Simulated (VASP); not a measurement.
A convergence study with VASP on TiSi₂ (space group no. 70 when undisturbed): one setting is varied, all else stays as given below, so the limit is that of these other settings. One atom is moved off its site, so that forces are finite.

```xyz
6
Lattice="0.0000 4.1299 4.2757 2.3967 0.0000 4.2757 2.3967 4.1299 0.0000" Properties=species:S:1:pos:R:3 pbc="T T T"
Ti     2.3967     4.1299     4.3257
Ti     3.5950     6.1948     6.4135
Si     2.3967     6.9170     4.2757
Si     2.3967     1.3428     4.2757
Si     1.1983     3.4077     2.1378
Si     1.1983     0.7221     2.1378
```

Calculation: PBE GGA, VASP's PBE PAW potentials (set 64) (plane waves; VASP). The tightest run used: 600 eV cut-off, 9×9×9 Γ-centred mesh, Gaussian smearing of 0.10 eV, potentials Ti_sv Si.

Problem. The settings run are ENCUT = 105; ENCUT = 120; ENCUT = 135; ENCUT = 150; ENCUT = 165; ENCUT = 180; ENCUT = 210; ENCUT = 240; ENCUT = 270; ENCUT = 330; ENCUT = 360; ENCUT = 405; ENCUT = 450; ENCUT = 525; ENCUT = 600. From which on does the stress (every component) stay within 0.5 GPa of the tightest run?

Solution. From ENCUT = 330 on: it is off by 0.30 there and by no more than 0.5 in any finer run, while ENCUT = 270 is off by 0.73.
```json
[
 {"setting": "ENCUT = 105", "E (eV/atom)": "-3.2066", "pressure (GPa)": "-441.20", "largest force (eV/Å)": "0.732", "plane waves": "218", "difference judged (GPa)": "442.86"},
 {"setting": "ENCUT = 120", "E (eV/atom)": "-5.4292", "pressure (GPa)": "-254.77", "largest force (eV/Å)": "0.547", "plane waves": "265", "difference judged (GPa)": "257.25"},
 {"setting": "ENCUT = 135", "E (eV/atom)": "-6.2793", "pressure (GPa)": "-150.01", "largest force (eV/Å)": "0.612", "plane waves": "311", "difference judged (GPa)": "151.72"},
 {"setting": "ENCUT = 150", "E (eV/atom)": "-6.5120", "pressure (GPa)": "-88.44", "largest force (eV/Å)": "0.757", "plane waves": "362", "difference judged (GPa)": "90.07"},
 {"setting": "ENCUT = 165", "E (eV/atom)": "-6.6487", "pressure (GPa)": "-52.60", "largest force (eV/Å)": "0.884", "plane waves": "425", "difference judged (GPa)": "53.88"},
 {"setting": "ENCUT = 180", "E (eV/atom)": "-6.7178", "pressure (GPa)": "-31.51", "largest force (eV/Å)": "0.865", "plane waves": "477", "difference judged (GPa)": "32.82"},
 {"setting": "ENCUT = 210", "E (eV/atom)": "-6.7426", "pressure (GPa)": "-10.81", "largest force (eV/Å)": "0.691", "plane waves": "598", "difference judged (GPa)": "11.92"},
 {"setting": "ENCUT = 240", "E (eV/atom)": "-6.7669", "pressure (GPa)": "-2.15", "largest force (eV/Å)": "0.724", "plane waves": "733", "difference judged (GPa)": "3.00"},
 {"setting": "ENCUT = 270", "E (eV/atom)": "-6.7706", "pressure (GPa)": "0.14", "largest force (eV/Å)": "0.729", "plane waves": "869", "difference judged (GPa)": "0.73"},
 {"setting": "ENCUT = 330", "E (eV/atom)": "-6.7753", "pressure (GPa)": "0.50", "largest force (eV/Å)": "0.725", "plane waves": "1167", "difference judged (GPa)": "0.30"},
 {"setting": "ENCUT = 360", "E (eV/atom)": "-6.7765", "pressure (GPa)": "0.47", "largest force (eV/Å)": "0.723", "plane waves": "1331", "difference judged (GPa)": "0.32"},
 {"setting": "ENCUT = 405", "E (eV/atom)": "-6.7786", "pressure (GPa)": "0.55", "largest force (eV/Å)": "0.722", "plane waves": "1586", "difference judged (GPa)": "0.24"},
 {"setting": "ENCUT = 450", "E (eV/atom)": "-6.7797", "pressure (GPa)": "0.68", "largest force (eV/Å)": "0.721", "plane waves": "1854", "difference judged (GPa)": "0.10"},
 {"setting": "ENCUT = 525", "E (eV/atom)": "-6.7801", "pressure (GPa)": "0.77", "largest force (eV/Å)": "0.721", "plane waves": "2333", "difference judged (GPa)": "0.00"},
 {"setting": "ENCUT = 600", "E (eV/atom)": "-6.7801", "pressure (GPa)": "0.78", "largest force (eV/Å)": "0.721", "plane waves": "2863", "difference judged (GPa)": "0.00"}
]
```

Left out are rungs that failed or repeat a setting and relaxations that didn't move; long series are thinned to 24 rows.

The structure comes from a computed database's TiSi2 entry (space group no. 70); how it stands against other phases isn't given here. The cell was not relaxed at this level, it is distorted from the ideal structure.
